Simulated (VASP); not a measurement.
# Li3SeCl (Pm-3m) in VASP: notebook

The runs below take Li3SeCl through single point, relaxation of cell and atoms, with PBE.

Everything below comes from runs of VASP 6.6.1. Logs are shortened: lines on timing, memory, paths and dates and some standing lists are left out, and cuts for length are marked.

## Step 1: The cell of the first run

It takes space group Pm-3m (No. 221, cubic). The conventional cell has a = 4.801 Å, b = 4.801 Å, c = 4.801 Å, α = 90.00°, β = 90.00°, γ = 90.00°. Cl (site symmetry m-3m) has 12 Li at 3.39 Å and 8 Se at 4.16 Å within 4.5 Å. Within 3.2 Å of Se (site symmetry m-3m) lie 6 Li at 2.40 Å. Li (site symmetry 4/mmm) has 2 Se at 2.40 Å within 3.2 Å.

## Step 2: Single point, PBE

File INCAR:

```
SYSTEM = Li3SeCl
PREC = Accurate
ENCUT = 520
EDIFF = 1E-7
ISMEAR = 0
SIGMA = 0.02
LREAL = .False.
LASPH = .True.
NELM = 80
ALGO = Normal
ISIF = 2
LWAVE = .False.
LCHARG = .False.
GGA = PE
NBANDS = 19
```

File KPOINTS:

```
regular mesh
0
Gamma
  4 4 4
  0 0 0
```

File POSCAR:

```
Li3SeCl
1.0
    4.8008237162      0.0000000000      0.0000000000
    0.0000000000      4.8008237162      0.0000000000
    0.0000000000      0.0000000000      4.8008237162
Cl Se Li
1 1 3
Direct
    0.0000000000      0.0000000000      0.0000000000
    0.5000000000      0.5000000000      0.5000000000
    0.5000000000      0.5000000000      0.0000000000
    0.5000000000      0.0000000000      0.5000000000
    0.0000000000      0.5000000000      0.5000000000
```

Potentials or basis: VASP PAW PBE potentials, release 64 (Cl, Se, Li_sv).

Started as:

```sh
$ cat potpaw_PBE.64/Cl/POTCAR potpaw_PBE.64/Se/POTCAR potpaw_PBE.64/Li_sv/POTCAR > POTCAR
$ mpirun -np 1 vasp_std > vasp.out
```

OUTCAR:

```text
SYSTEM = Li3SeCl
   PREC = Accurate
   ENCUT = 520
   EDIFF = 1E-7
   ISMEAR = 0
   LREAL = .False.
   LASPH = .True.
   NELM = 80
   ISIF = 2
   GGA = PE

 ion  position               nearest neighbor table
   1  0.000  0.000  0.000-
   2  0.500  0.500  0.500-   3 2.40   4 2.40   5 2.40   3 2.40   4 2.40   5 2.40
   3  0.500  0.500  0.000-   2 2.40   2 2.40
   4  0.500  0.000  0.500-   2 2.40   2 2.40
   5  0.000  0.500  0.500-   2 2.40   2 2.40

  LATTYP: Found a simple cubic cell.
 ALAT       =     4.8008237162

  Lattice vectors:

 A1 = (   4.8008237162,   0.0000000000,   0.0000000000)
 A2 = (   0.0000000000,   4.8008237162,   0.0000000000)
 A3 = (   0.0000000000,   0.0000000000,   4.8008237162)

Analysis of symmetry for initial positions (statically):
=====================================================================
 Subroutine PRICEL returns:
 Original cell was already a primitive cell.

 Routine SETGRP: Setting up the symmetry group for a
 simple cubic supercell.

 Subroutine GETGRP returns: Found 48 space group operations
 (whereof 48 operations were pure point group operations)
 out of a pool of 48 trial point group operations.

The static configuration has the point symmetry O_h .

Analysis of symmetry for dynamics (positions and initial velocities):
=====================================================================
 Subroutine PRICEL returns:
 Original cell was already a primitive cell.

 Routine SETGRP: Setting up the symmetry group for a
 simple cubic supercell.

 Subroutine GETGRP returns: Found 48 space group operations
 (whereof 48 operations were pure point group operations)
 out of a pool of 48 trial point group operations.

The dynamic configuration has the point symmetry O_h .

 Subroutine INISYM returns: Found 48 space group operations
 (whereof 48 operations are pure point group operations),
 and found     1 'primitive' translations

----------------------------------------------------------------------------------------

                                     Primitive cell

  volume of cell :     110.6489

  direct lattice vectors                    reciprocal lattice vectors
     4.800823716  0.000000000  0.000000000     0.208297588  0.000000000  0.000000000
     0.000000000  4.800823716  0.000000000     0.000000000  0.208297588  0.000000000
     0.000000000  0.000000000  4.800823716     0.000000000  0.000000000  0.208297588
[... 75 lines left out ...]
   EDIFF  = 0.1E-06   stopping-criterion for ELM
   LREAL  =      F    real-space projection
   EDIFFG = 0.1E-05   stopping-criterion for IOM
   NSW    =      0    number of steps for IOM
   IBRION =     -1    ionic relax: 0-MD 1-quasi-New 2-CG
   NFREE  =      0    steps in history (QN), initial steepest desc. (CG)
   ISIF   =      2    stress and relaxation
   ISYM   =      2    0-nonsym 1-usesym 2-fastsym
   POTIM  = 0.5000    time-step for ionic-motion
   TEBEG  =    0.0;   TEEND  =   0.0 temperature during run
   PSTRESS=    0.0 pullay stress
   NELECT =      22.0000    total number of electrons
   NUPDOWN=      -1.0000    fix difference up-down
   EMIN   =  10.00;   EMAX   =-10.00  energy-range for DOS
   EFERMI =   0.00;   METHOD = LEGACY
   ISMEAR =     0;   SIGMA  =   0.02  broadening in eV -4-tet -1-fermi 0-gaus
   EFERMI_NEDOS =   21; number of points for ismear=-14 and -15
   IALGO  =     38    algorithm
   IMIX   =      4    mixing-type and parameters
     AMIX     =   0.40;   BMIX     =  1.00
     AMIX_MAG =   1.60;   BMIX_MAG =  1.00
  volume/ion in A,a.u.               =      22.13       149.34
  Fermi-wavevector in a.u.,A,eV,Ry     =   0.955506  1.805644 12.422000  0.912991
  Thomas-Fermi vector in A             =   2.084350
   LORBIT       =      0    0 simple, 1 ext, 2 COOP (PROOUT), +10 PAW based schemes
   GGA     = PE    functional components
   LHFCALC =     F    Hartree Fock is set to
   AEXX    =    0.0000 exact exchange contribution
   IVDW    =     0    specifies the selected vdW correction
   LEPSILON=     F    determine dielectric tensor
   LRPA    =     F    only Hartree local field effects (RPA)
 non-spin polarized calculation
 Gauss-broadening in eV      SIGMA  =   0.02
  energy-cutoff  :      520.00
  volume of cell :      110.65
 maximum number of plane-waves:      3016
 NGX is ok and might be reduce to    36
   NGX = 17   NGY = 17   NGZ = 17

 number of electron      21.9999963 magnetization

 Free energy of the ion-electron system (eV)
  ---------------------------------------------------
  ext. energy  EPLUGINS =         0.00000000
  ---------------------------------------------------
  free energy    TOTEN  =       -17.37176676 eV

  energy without entropy =      -17.37176676  energy(sigma->0) =      -17.37176676

 E-fermi :  -0.4209     XC(G=0):  -7.4425

 val. band max:       -0.5217615122   @ k =   0.5000   0.5000   0.0000
 cond. band min:       3.1286299813   @ k =   0.0000   0.0000   0.0000
 fundamental gap:      3.6503914935
 Fermi energy:        -0.4208543207

 k-point     1 :       0.0000    0.0000    0.0000
  band No.  band energies     occupation
      1     -45.1238      2.00000
      2     -45.1175      2.00000
      3     -45.1175      2.00000
      4     -13.1896      2.00000
      5     -11.0153      2.00000
      6      -2.0734      2.00000
[... 197 lines left out ...]
      6      -1.8981      2.00000
[... 11 lines left out ...]
     18       8.8070      0.00000
     19       8.8070      0.00000

------------------------ aborting loop because EDIFF is reached ----------------------------------------

  FORCE on cell =-STRESS in cart. coord.  units (eV):
  Direction    XX          YY          ZZ          XY          YZ          ZX
  --------------------------------------------------------------------------------------
  -------------------------------------------------------------------------------------
  Total       -0.0037636     -0.0037636     -0.0037636      0.0000000     -0.0000000      0.0000000
  in kB       -0.0544962     -0.0544962     -0.0544962      0.0000000     -0.0000000      0.0000000
  external PRESSURE =      -0.0544962 kB  Pullay stress =       0.0000000 kB

 VOLUME and BASIS-vectors are now :
 -----------------------------------------------------------------------------
  energy-cutoff  :      520.00
  volume of cell :      110.65
      direct lattice vectors                 reciprocal lattice vectors
     4.800823716  0.000000000  0.000000000     0.208297588  0.000000000  0.000000000
     0.000000000  4.800823716  0.000000000     0.000000000  0.208297588  0.000000000
     0.000000000  0.000000000  4.800823716     0.000000000  0.000000000  0.208297588

 POSITION                                       TOTAL-FORCE (eV/Angst)
 -----------------------------------------------------------------------------------
      0.00000      0.00000      0.00000         0.000000      0.000000      0.000000
      2.40041      2.40041      2.40041         0.000000      0.000000      0.000000
      2.40041      2.40041      0.00000         0.000000      0.000000      0.000000
      2.40041      0.00000      2.40041         0.000000      0.000000      0.000000
      0.00000      2.40041      2.40041         0.000000      0.000000      0.000000
 -----------------------------------------------------------------------------------
    total drift:                                0.000000      0.000000      0.000000

  FREE ENERGIE OF THE ION-ELECTRON SYSTEM (eV)
  ---------------------------------------------------
  free  energy   TOTEN  =       -17.3717667586 eV

  energy  without entropy=      -17.3717667586  energy(sigma->0) =      -17.37176676
```

OSZICAR:

```text
N       E                     dE             d eps       ncg     rms          rms(c)
DAV:   1     0.115843294240E+03    0.11584E+03   -0.97126E+03   380   0.107E+03
DAV:   2     0.803575378873E-01   -0.11576E+03   -0.11181E+03   479   0.232E+02
DAV:   3    -0.171720078140E+02   -0.17252E+02   -0.17165E+02   663   0.634E+01
DAV:   4    -0.179560625980E+02   -0.78405E+00   -0.78137E+00   580   0.175E+01
DAV:   5    -0.180219631265E+02   -0.65901E-01   -0.65890E-01   578   0.369E+00    0.392E+00
DAV:   6    -0.173946204062E+02    0.62734E+00   -0.88432E-01   432   0.386E+00    0.252E+00
DAV:   7    -0.173397367113E+02    0.54884E-01   -0.51947E-01   503   0.286E+00    0.139E+00
DAV:   8    -0.173654884536E+02   -0.25752E-01   -0.70504E-02   544   0.130E+00    0.368E-01
DAV:   9    -0.173703476139E+02   -0.48592E-02   -0.81119E-03   476   0.452E-01    0.144E-01
DAV:  10    -0.173714865275E+02   -0.11389E-02   -0.10687E-03   472   0.172E-01    0.864E-02
DAV:  11    -0.173717617524E+02   -0.27522E-03   -0.47961E-04   438   0.120E-01    0.116E-02
DAV:  12    -0.173717644086E+02   -0.26562E-05   -0.24670E-05   538   0.306E-02    0.642E-03
DAV:  13    -0.173717659105E+02   -0.15019E-05   -0.88626E-06   516   0.146E-02    0.425E-03
DAV:  14    -0.173717665873E+02   -0.67679E-06   -0.14635E-06   479   0.682E-03    0.195E-03
DAV:  15    -0.173717667628E+02   -0.17552E-06   -0.33912E-07   468   0.302E-03    0.943E-04
DAV:  16    -0.173717667586E+02    0.42080E-08   -0.40185E-08   336   0.111E-03
   1 F= -.17371767E+02 E0= -.17371767E+02  d E =-.931487E-14
```

Wall time 11 s (1 thread of Intel Xeon 6975P-C (Granite Rapids), shared host); peak memory 0.2 GiB.

Results:

- Free energy: -17.3718 eV
- Band gap on the k mesh: 3.65 eV (least direct gap 3.94 eV)

Levels at points of the mesh, in eV from the valence-band top:
```csv
k point,band 8,band 9,band 10,band 11,band 12,band 13,band 14,band 15
"(0.00, 0.00, 0.00)",-1.55,-0.29,-0.29,-0.29,3.65,6.13,6.13,9.48
"(0.50, 0.00, 0.00)",-0.92,-0.92,-0.90,-0.90,6.21,6.24,6.55,7.28
"(0.50, 0.50, 0.00)",-0.84,-0.75,0.00,0.00,3.96,6.18,6.42,6.42
"(0.50, 0.50, 0.50)",-1.38,-0.78,-0.78,-0.78,5.58,5.58,5.58,8.90
```

Caveat: the cutoff is under 1.25 times the usual one of these potentials, so pressure, stress and relaxed cells hold a basis-set (Pulay) error. A k mesh can miss the band edges.

## Step 3: Relaxation of cell and atoms, PBE

This run uses another cell than the first one, of 28.22 Å³/atom.

File INCAR:

```
SYSTEM = Li3SeCl
  PREC = Accurate
  ENCUT = 600
  EDIFF = 1E-7
  ISMEAR = 0
  SIGMA = 0.02
  LREAL = .False.
  LASPH = .True.
  NELM = 80
  ALGO = Normal
  ISIF = 3
  LWAVE = .False.
  LCHARG = .False.
  GGA = PE
  IBRION = 2
  NSW = 100
  EDIFFG = -0.005
```

KPOINTS is that of step 2.

Edit POSCAR of step 2 so:

```diff
@@ -2,5 +2,5 @@
 1.0
-    4.8008237162      0.0000000000      0.0000000000
-    0.0000000000      4.8008237162      0.0000000000
-    0.0000000000      0.0000000000      4.8008237162
+    5.2060000000      0.0000000000      0.0000000000
+    0.0000000000      5.2060000000      0.0000000000
+    0.0000000000      0.0000000000      5.2060000000
 Cl Se Li
```

Potentials or basis: VASP PAW PBE potentials, release 64 (Cl, Se, Li_sv).

Started as:

```sh
$ cat potpaw_PBE.64/Cl/POTCAR potpaw_PBE.64/Se/POTCAR potpaw_PBE.64/Li_sv/POTCAR > POTCAR
$ mpirun -np 1 vasp_std > vasp.out
```

Run time: 61 s. Hardware: 1 thread of Intel Xeon 6975P-C (Granite Rapids), shared host; peak memory 0.28 GiB.

Results (log left out):

```yaml
Free_energy: -17.3873 eV
Relaxed_volume: 22.11 Å³/atom
Relaxed_cell: a = 4.799 Å, b = 4.799 Å, c = 4.799 Å, α = 90.00°, β = 90.00°, γ = 90.00°
Space_group_after_relaxing_to_0.1_Å: Pm-3m (No. 221)
Energy_gained_by_relaxing: 84.3 meV/atom
Ionic_steps: 5
Pressure_after_relaxing: 0.0 GPa
Band_gap_on_the_k_mesh: 3.65 eV (least direct gap 3.94 eV)
```

The path:
| step | energy change (eV) | largest force (eV/Å) | pressure (GPa) | volume (Å³) |
| --- | --- | --- | --- | --- |
| 1 | 0.0000 | 0.0000 | -3.59 | 141.10 |
| 2 | -0.2491 | 0.0000 | -2.69 | 128.56 |
| 3 | -0.4116 | 0.0000 | -0.79 | 114.43 |
| 4 | -0.4211 | 0.0000 | 0.18 | 109.70 |
| 5 | -0.4215 | 0.0000 | -0.01 | 110.53 |

Final structure:
```
CELL_PARAMETERS angstrom
4.79904 0.00000 0.00000
0.00000 4.79904 0.00000
0.00000 0.00000 4.79904
ATOMIC_POSITIONS crystal
Cl 0.00000 0.00000 0.00000
Se 0.50000 0.50000 0.50000
Li 0.50000 0.50000 0.00000
Li 0.50000 0.00000 0.50000
Li 0.00000 0.50000 0.50000
```

Levels at points of the mesh, in eV from the valence-band top:
```
           k point  band 9  band 10  band 11  band 12  band 13  band 14
(0.00, 0.00, 0.00)   -0.29    -0.29    -0.29     3.65     6.13     6.13
(0.50, 0.00, 0.00)   -0.92    -0.90    -0.90     6.21     6.24     6.55
(0.50, 0.50, 0.00)   -0.75     0.00     0.00     3.96     6.18     6.42
(0.50, 0.50, 0.50)   -0.78    -0.78    -0.78     5.58     5.58     5.58
```

Caveat: the cutoff is under 1.25 times the usual one of these potentials, so pressure, stress and relaxed cells hold a basis-set (Pulay) error; the volume moved by over 15 % at a fixed basis, so the end points are rough.
